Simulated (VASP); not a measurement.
CaF2 (fluorite), at 0.96 of the tabulated volume:

```
CaF2
1.0
    0.00000     2.69310     2.69310
    2.69310     0.00000     2.69310
    2.69310     2.69310     0.00000
Ca F
1 2
Cartesian
  0.00000   0.00000   0.00000
  1.34655   1.34655   1.34655
  4.03966   4.03966   4.03966
```

The highest filled band near X, direction along the valley's axis, from PBE with spin-orbit coupling in VASP (PAW); its two spin partners are averaged. The gap over the points computed is 7.53 eV, and the next band on that side lies 0.37 eV away at the edge.

Run with 520 eV cut-off, 8×8×8 Γ-centred mesh, Gaussian smearing of 0.050 eV, potentials Ca_sv F.

```csv
distance from the edge in k (1/Å),distance in energy (meV)
0.025,3.1
0.035,6.0
0.050,12.3
0.070,24.1
```

Problem. Fit E(1 + αE) = ħ²k²/2m* (ħ²/2m0 = 3.810 eV Å²) and predict the row at 0.095 1/Å.

Solution. The rows don't resolve α, so a parabola serves: the hole mass is m* = 0.775 m0, and so 44.4 meV. The run gave 44.2 meV, -0.2 meV from the fit.

Left out are points under 3 meV from the edge, since the levels carry 0.1 meV, and points farther than half the way to the next band.

The compound is CaF2 in the fluorite structure. The cell was not relaxed at this level.
